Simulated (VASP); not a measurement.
These are PBEsol GGA, VASP's PBE PAW potentials (set 64) (plane waves; VASP 6.6.1) values and carry that method's errors.

The input files of a VASP run:

### INCAR
```
! general
SYSTEM  = SiC
PREC    = Accurate
ENCUT   = 520
LREAL   = .FALSE.
LASPH   = .TRUE.
NBANDS  = 24

! electronic loop
EDIFF   = 1E-7
NELM    = 100
ALGO    = Normal

! smearing
ISMEAR  = 0
SIGMA   = 0.01

! functional
GGA     = PS

! output
LWAVE   = .FALSE.
LCHARG  = .FALSE.
NEDOS   = 1001

! other
LOPTICS = .TRUE.
CSHIFT  = 0.1
```

POSCAR:
```
SiC
1.0
  0.0000000000   2.1800000000   2.1800000000
  2.1800000000   0.0000000000   2.1800000000
  2.1800000000   2.1800000000   0.0000000000
Si C
1 1
Direct
  0.0000000000   0.0000000000   0.0000000000
  0.2500000000   0.2500000000   0.2500000000
```

### KPOINTS
```
Automatic mesh
0
Gamma
13 13 13
0 0 0
```

POTCAR, in this order: Si C (PBE.64 set). Program: vasp_std.

Output of the run:

OSZICAR:
```
       N       E                     dE             d eps       ncg     rms          rms(c)
DAV:   1     0.707020887843E+01    0.70702E+01   -0.34761E+03  4176   0.284E+02
DAV:   2    -0.172135009636E+02   -0.24284E+02   -0.23379E+02  5280   0.783E+01
DAV:   3    -0.177078245450E+02   -0.49432E+00   -0.49252E+00  4976   0.823E+00
DAV:   4    -0.177085873416E+02   -0.76280E-03   -0.76278E-03  4768   0.396E-01
DAV:   5    -0.177085888064E+02   -0.14649E-05   -0.14649E-05  5048   0.158E-02    0.872E+00
DAV:   6    -0.159987485431E+02    0.17098E+01   -0.43924E+00  4488   0.499E+00    0.350E+00
DAV:   7    -0.159293324969E+02    0.69416E-01   -0.23939E-01  5088   0.143E+00    0.194E+00
DAV:   8    -0.159152512154E+02    0.14081E-01   -0.13212E-02  4520   0.416E-01    0.223E-01
DAV:   9    -0.159151284262E+02    0.12279E-03   -0.56244E-04  4992   0.821E-02    0.944E-02
DAV:  10    -0.159151554396E+02   -0.27013E-04   -0.43867E-05  4864   0.226E-02    0.230E-02
DAV:  11    -0.159151563760E+02   -0.93643E-06   -0.15726E-06  5088   0.462E-03    0.114E-02
DAV:  12    -0.159151565680E+02   -0.19201E-06   -0.28282E-07  4664   0.176E-03    0.841E-04
DAV:  13    -0.159151565598E+02    0.82539E-08   -0.69036E-09  2816   0.322E-04
   1 F= -.15915157E+02 E0= -.15915157E+02  d E =-.242706E-40
 imaginary and real dielectric function
```

File OUTCAR:
```
------------------------ aborting loop because EDIFF is reached ----------------------------------------
  FORCE on cell =-STRESS in cart. coord.  units (eV):
  Direction    XX          YY          ZZ          XY          YZ          ZX
  --------------------------------------------------------------------------------------
  Total       -0.0173666     -0.0173666     -0.0173666     -0.0000000      0.0000000      0.0000000
  in kB       -1.3428414     -1.3428414     -1.3428414     -0.0000000      0.0000000      0.0000000
  external PRESSURE =      -1.3428414 kB  Pullay stress =       0.0000000 kB
  volume of cell :       20.72
      direct lattice vectors                 reciprocal lattice vectors
     0.000000000  2.180000000  2.180000000    -0.229357798  0.229357798  0.229357798
     2.180000000  0.000000000  2.180000000     0.229357798 -0.229357798  0.229357798
     2.180000000  2.180000000  0.000000000     0.229357798  0.229357798 -0.229357798
  FREE ENERGIE OF THE ION-ELECTRON SYSTEM (eV)
  ---------------------------------------------------
  free  energy   TOTEN  =       -15.9151565598 eV

  energy  without entropy=      -15.9151565598  energy(sigma->0) =      -15.91515656

 plasma frequency squared (from intraband transitions) (eV^2)
  --------------------------------------------------------------------------------------
       0.000       0.000       0.000
       0.000       0.000       0.000
      -0.000       0.000       0.000

 plasma frequency squared (from interband transitions, int dw w eps(2)(w)) (eV^2)
  --------------------------------------------------------------------------------------
     477.250       0.000      -0.000      -0.000       0.000       0.000
      -0.000       0.000     477.250       0.000       0.000      -0.000
       0.000      -0.000       0.000       0.000     477.250       0.000
```
(Selected blocks of OUTCAR.)

The compound is SiC in the zinc blende structure. The cell was not relaxed at this level.
